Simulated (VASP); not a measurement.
Calculation: HSE06 screened hybrid, VASP's PBE PAW potentials (set 64) (plane waves; VASP).

The input files of a VASP run:

INCAR:
```
# general
SYSTEM   = O47Si24
PREC     = Normal
ENCUT    = 400
LREAL    = Auto   # projection in real space or not
LASPH    = .True.   # aspherical one-centre terms
ISYM     = 0

# electronic loop
EDIFF    = 1E-5
NELM     = 50
NELMIN   = 4
ALGO     = Normal

# smearing
ISMEAR   = 0
SIGMA    = 0.05

# functional
GGA      = PE
LHFCALC  = .True.
AEXX     = 0.25
HFSCREEN = 0.2   # 1/Angstrom
PRECFOCK = Fast

# ions
ISIF     = 0

# output
LWAVE    = .False.
LCHARG   = .False.
```

**POSCAR**
```
O47Si24
1
   10.0113141642     0.0000000000     0.0000000000
   -5.0056570820     8.6700526472     0.0000000000
    0.0000000000     0.0000000000    10.9995283526
Si O
24 47
Direct
  0.2578886319   0.2598145193   0.9999769309
  0.2374967577   0.9992043100   0.1688214697
  0.9927789044   0.2383179963   0.3301636880
  0.2786792955   0.2619777461   0.4823756267
  0.2421949840   0.9972353350   0.6629766177
  0.9974751632   0.2386844055   0.8316483239
  0.2699410849   0.7674492430   0.0015828394
  0.2355588658   0.4999497184   0.1662791294
  0.9987656022   0.7362760990   0.3334929363
  0.2629845344   0.7519964435   0.4969564803
  0.2480593901   0.4882593937   0.6599459007
  0.0069681845   0.7469798113   0.8348148270
  0.7619376244   0.2653862198   0.0003835527
  0.7413364329   0.9984343551   0.1628606677
  0.4693446421   0.2480855658   0.3495141884
  0.7494271000   0.2635311606   0.5042261664
  0.7336706805   0.9989752691   0.6669417669
  0.5003965728   0.2410303758   0.8325419788
  0.7621177444   0.7587661445   0.9992426712
  0.7257215744   0.4973338964   0.1750311744
  0.5028177275   0.7372485261   0.3303149044
  0.7658715628   0.7656417949   0.4995163361
  0.7456225351   0.5060048021   0.6701020775
  0.5009179917   0.7335333324   0.8326941279
  0.1269532706   0.2220055502   0.3996195029
  0.2898917430   0.4190129701   0.0646446432
  0.0734320424   0.3743419519   0.2284471713
  0.2052237910   0.1246821559   0.1014863413
  0.3609227878   0.0836407086   0.2789260495
  0.1196458220   0.2032502506   0.9009766474
  0.3212624524   0.4167909844   0.5634619953
  0.0857772886   0.3586647892   0.7204448835
  0.2230961108   0.1212140141   0.5811284690
  0.4168557844   0.2935243783   0.9335593505
  0.3742149987   0.0828963808   0.7664270867
  0.1287309566   0.7059612627   0.3952513536
  0.3054042117   0.9262062728   0.0702473432
  0.0758779314   0.8640730357   0.2255456050
  0.2069805926   0.6295729960   0.1019914586
  0.4250962938   0.7957663321   0.4311892793
  0.3708813991   0.5768147402   0.2692412607
  0.1412857595   0.7224178118   0.8950857256
  0.2933318606   0.9014176374   0.5746395048
  0.0795677133   0.8813101331   0.7308851686
  0.2095287127   0.6060704293   0.5874885765
  0.4271519512   0.7899945159   0.9392405004
  0.3708917236   0.5742846442   0.7697410720
  0.5955309115   0.2241796690   0.4267140758
  0.7782084104   0.4140442270   0.0733473044
  0.5638426009   0.3806357104   0.2447514720
  0.7141288298   0.1295407375   0.1005524335
  0.8908935781   0.2806715954   0.4207997325
  0.8774388569   0.0744316369   0.2646307975
  0.6259442305   0.2081309334   0.8988979732
  0.8083171907   0.4277737631   0.5726305509
  0.5842098716   0.3768941098   0.7312327762
  0.7014574792   0.1266308394   0.6036675770
  0.9220440109   0.3062872316   0.9295093183
  0.8632810972   0.0778341372   0.7732890693
  0.6314641673   0.7073182914   0.3957907832
  0.7926160615   0.9200364031   0.0577553217
  0.5816451345   0.8700302344   0.2265260448
  0.7023731683   0.6276261056   0.1050740798
  0.9271480461   0.7997724126   0.4367564834
  0.8624643785   0.5758687112   0.2764622493
  0.6318536860   0.7025984917   0.8925587082
  0.7926636834   0.9235146555   0.5635207397
  0.5745547919   0.8662183548   0.7282140270
  0.7124840647   0.6307306818   0.6018580430
  0.9257943079   0.7936004143   0.9415225213
  0.8780086570   0.5861222439   0.7736835467
```

File KPOINTS:
```
Automatic mesh
0
Gamma
1 1 1
0 0 0
```

POTCAR, in this order: Si O (PBE.64 set). Program: vasp_gam. Read from the step before: WAVECAR.

What VASP printed:

**OSZICAR**
```
       N       E                     dE             d eps       ncg     rms          rms(c)
DAV:   1    -0.689826550032E+03   -0.68983E+03   -0.11764E+01   508   0.872E+00    0.153E+01
DAV:   2    -0.689914027301E+03   -0.87477E-01   -0.43069E-01   528   0.142E+00    0.111E+01
DAV:   3    -0.689876449420E+03    0.37578E-01   -0.45808E-02   520   0.438E-01    0.665E+00
DAV:   4    -0.689868800402E+03    0.76490E-02   -0.14459E-02   528   0.222E-01    0.378E+00
DAV:   5    -0.689866463204E+03    0.23372E-02   -0.16919E-03   536   0.103E-01    0.213E+00
DAV:   6    -0.689865663529E+03    0.79967E-03   -0.48183E-04   528   0.641E-02    0.121E+00
DAV:   7    -0.689865431187E+03    0.23234E-03   -0.12610E-04   536   0.345E-02    0.687E-01
DAV:   8    -0.689865362284E+03    0.68903E-04   -0.37190E-05   400   0.183E-02    0.392E-01
DAV:   9    -0.689865344619E+03    0.17666E-04   -0.15990E-05   336   0.119E-02    0.223E-01
DAV:  10    -0.689865341619E+03    0.30001E-05   -0.59220E-06   296   0.710E-03
   1 F= -.68986534E+03 E0= -.68986534E+03  d E =-.214949E-10
```

OUTCAR:
```
------------------------ aborting loop because EDIFF is reached ----------------------------------------
  volume of cell :      954.74
      direct lattice vectors                 reciprocal lattice vectors
    10.011314164  0.000000000  0.000000000     0.099886986  0.057669777  0.000000000
    -5.005657082  8.670052647  0.000000000     0.000000000  0.115339553  0.000000000
     0.000000000  0.000000000 10.999528353     0.000000000  0.000000000  0.090912989
 POSITION                                       TOTAL-FORCE (eV/Angst)
 -----------------------------------------------------------------------------------
      1.28126      2.25261     10.99927         0.018920     -0.007079     -0.023601
     -2.62402      8.66315      1.85696        -0.004650      0.025681      0.041292
      8.74608      2.06623      3.63164        -0.028866      0.003291      0.007416
      1.47858      2.27136      5.30590        -0.383140     -0.053061      0.268673
     -2.56713      8.64608      7.29243         0.005324      0.009793     -0.008235
      8.79126      2.06941      9.14774         0.010853     -0.083619     -0.018019
     -1.13912      6.65383      0.01741        -0.011654      0.012335     -0.005282
     -0.14432      4.33459      1.82899        -0.040705     -0.006973      0.005264
      6.31341      6.38355      3.66827         0.001359      0.017945     -0.002797
     -1.13142      6.51985      5.46629         0.010121      0.009850      0.044920
      0.03934      4.23323      7.25909        -0.005272     -0.000790     -0.026580
     -3.66936      6.47635      9.18257        -0.001301      0.007621      0.023373
      6.29956      2.30091      0.00422        -0.025485     -0.048357      0.012556
      2.42393      8.65648      1.79139        -0.009218      0.003053     -0.024757
      3.45693      2.15091      3.84449         0.350960     -0.142978     -0.248847
      6.18360      2.28483      5.54625         0.004961      0.026054     -0.016525
      2.34448      8.66117      7.33604        -0.019965      0.009229     -0.002100
      3.80311      2.08975      9.15757        -0.010092     -0.047351      0.012976
      3.83168      6.57854     10.99120         0.022402      0.089651     -0.024014
      4.77594      4.31191      1.92526        -0.036694      0.013435      0.019602
      1.34345      6.39198      3.63331         0.001690      0.019897     -0.007460
      3.83484      6.63815      5.49444         0.036645      0.037041      0.019779
      4.93177      4.38709      7.37081         0.021013      0.010901     -0.007487
      1.34303      6.35977      9.15924         0.034672     -0.027915     -0.041053
      0.15969      1.92480      4.39563        -0.047035      0.188290      0.042097
      0.80476      3.63286      0.71106        -0.182240     -0.256740      0.138625
     -1.13868      3.24556      2.51281         0.315933     -0.028059      0.151528
      1.43044      1.08100      1.11630         0.296222      0.052170     -0.132864
      3.19463      0.72517      3.06805        -0.234905      0.193527     -0.243634
      0.18041      1.76219      9.91032        -0.106193      0.308720      0.112313
      1.12995      3.61360      6.19782        -0.283465     -0.250204      0.080300
     -0.93661      3.10964      7.92455         0.242116      0.009606      0.227383
      1.62673      1.05093      6.39214         0.258155      0.009522     -0.046350
      2.70399      2.54487     10.26871        -0.126160     -0.269606     -0.150544
      3.33143      0.71872      8.43034        -0.159253      0.262855     -0.124543
     -2.24503      6.12072      4.34758        -0.132922      0.240685      0.166974
     -1.57877      8.03026      0.77269        -0.222401     -0.267326      0.109366
     -3.56562      7.49156      2.48090         0.300779     -0.005537      0.191897
     -1.07928      5.45843      1.12186         0.323295      0.063996     -0.145494
      0.27244      6.89934      4.74288        -0.105502     -0.341052     -0.142367
      0.82567      5.00101      2.96153        -0.167764      0.256223     -0.131075
     -2.20172      6.26340      9.84552        -0.119593      0.221443      0.205139
     -1.57555      7.81534      6.32076        -0.224743     -0.177181      0.046751
     -3.61496      7.64101      8.03939         0.347959     -0.065346      0.136242
     -0.93612      5.25466      6.46210         0.302755      0.097309     -0.070525
      0.32191      6.84929     10.33120        -0.146833     -0.245634     -0.151648
      0.83844      4.97908      8.46679        -0.116540      0.207786     -0.171286
      4.83988      1.94365      4.69365        -0.005418      0.219155     -0.003983
      5.71833      3.58979      0.80679        -0.142209     -0.201007      0.098832
      3.73947      3.30013      2.69215         0.266149     -0.066032      0.175962
      6.50093      1.12313      1.10603         0.275935      0.030788     -0.146941
      7.51407      2.43344      4.62860         0.007056     -0.225755     -0.042708
      8.41174      0.64533      2.91081        -0.230985      0.284716     -0.144408
      5.22469      1.80451      9.88745        -0.120174      0.306440      0.127106
      5.95103      3.70882      6.29867        -0.321030     -0.299357      0.122377
      3.96211      3.26769      8.04322         0.307846     -0.029698      0.130569
      6.38864      1.09790      6.64006         0.261033      0.057248     -0.140774
      7.69770      2.65553     10.22416        -0.110923     -0.343021     -0.109469
      8.25297      0.67483      8.50582        -0.157532      0.264448     -0.175247
      2.78119      6.13249      4.35351        -0.131144      0.257046      0.150695
      3.32974      7.97676      0.63528        -0.166474     -0.260757      0.166686
      1.46796      7.54321      2.49168         0.314906     -0.022769      0.140269
      3.89000      5.44155      1.15577         0.303826      0.008370     -0.125640
      5.27858      6.93407      4.80412        -0.151383     -0.327195     -0.175956
      5.75180      4.99281      3.04095        -0.182468      0.254201     -0.189492
      2.80872      6.09157      9.81772        -0.135569      0.282770      0.188773
      3.31281      8.00692      6.19846        -0.168568     -0.262055      0.157660
      1.41606      7.51016      8.01001         0.343555     -0.009136      0.147249
      3.97568      5.46847      6.62015         0.319850      0.031637     -0.127050
      5.29593      6.88056     10.35630        -0.156935     -0.293263     -0.170347
      5.85609      5.08171      8.51015        -0.172887      0.260125     -0.151541
 -----------------------------------------------------------------------------------
    total drift:                               -0.045663      0.020890      0.032852
  FREE ENERGIE OF THE ION-ELECTRON SYSTEM (eV)
  ---------------------------------------------------
  free  energy   TOTEN  =      -689.8653416187 eV

  energy  without entropy=     -689.8653416187  energy(sigma->0) =     -689.86534162

  exchange ACFDT corr.  =         0.00000000  see jH, gK, PRB 81, 115126
```
(Selected blocks of OUTCAR.)

### OUTCAR
```
 val. band max:       -0.0267314033   @ k =   0.0000   0.0000   0.0000

 cond. band min:       6.9568500334   @ k =   0.0000   0.0000   0.0000


 Fermi energy:         0.2023707055

 k-point     1 :       0.0000    0.0000    0.0000
  band No.  band energies     occupation
      1     -21.4875      2.00000
      2     -21.0634      2.00000
      3     -21.0498      2.00000
      4     -21.0155      2.00000
      5     -21.0101      2.00000
      6     -20.9985      2.00000
      7     -20.9609      2.00000
      8     -20.9527      2.00000
      9     -20.8101      2.00000
     10     -20.5563      2.00000
     11     -20.5452      2.00000
     12     -20.5329      2.00000
     13     -20.5143      2.00000
     14     -20.5065      2.00000
     15     -20.3509      2.00000
     16     -20.0472      2.00000
     17     -20.0356      2.00000
     18     -20.0218      2.00000
     19     -19.9865      2.00000
     20     -19.9521      2.00000
     21     -19.9349      2.00000
     22     -19.9142      2.00000
     23     -19.8113      2.00000
     24     -19.4400      2.00000
     25     -19.4282      2.00000
     26     -19.4128      2.00000
     27     -19.4078      2.00000
     28     -19.4044      2.00000
     29     -19.3952      2.00000
     30     -19.3869      2.00000
     31     -19.3812      2.00000
     32     -19.3789      2.00000
     33     -19.3729      2.00000
     34     -19.3704      2.00000
     35     -19.3634      2.00000
     36     -19.3565      2.00000
     37     -19.3546      2.00000
     38     -19.3515      2.00000
     39     -19.3417      2.00000
     40     -19.3382      2.00000
     41     -19.3361      2.00000
     42     -19.3164      2.00000
     43     -19.3003      2.00000
     44     -19.2954      2.00000
     45     -19.2760      2.00000
     46     -19.2693      2.00000
     47     -19.2256      2.00000
     48     -10.4974      2.00000
     49      -9.6552      2.00000
     50      -9.5379      2.00000
     51      -9.4646      2.00000
...
```

This is a single-point run: the ions were held fixed, and forces of up to 0.47 eV/Å remain on them.  The supercell is sampled at Γ alone, which is coarse: total energies, pressure and levels can be off, energies of defects by several tenths of an eV.

The cell is a 2×2×2 supercell of α-quartz (SiO2) with one oxygen atom removed, a neutral oxygen vacancy. The cell's shape comes from a PBE relaxation. The run is not spin-polarised, so no state with unpaired spins was tried.
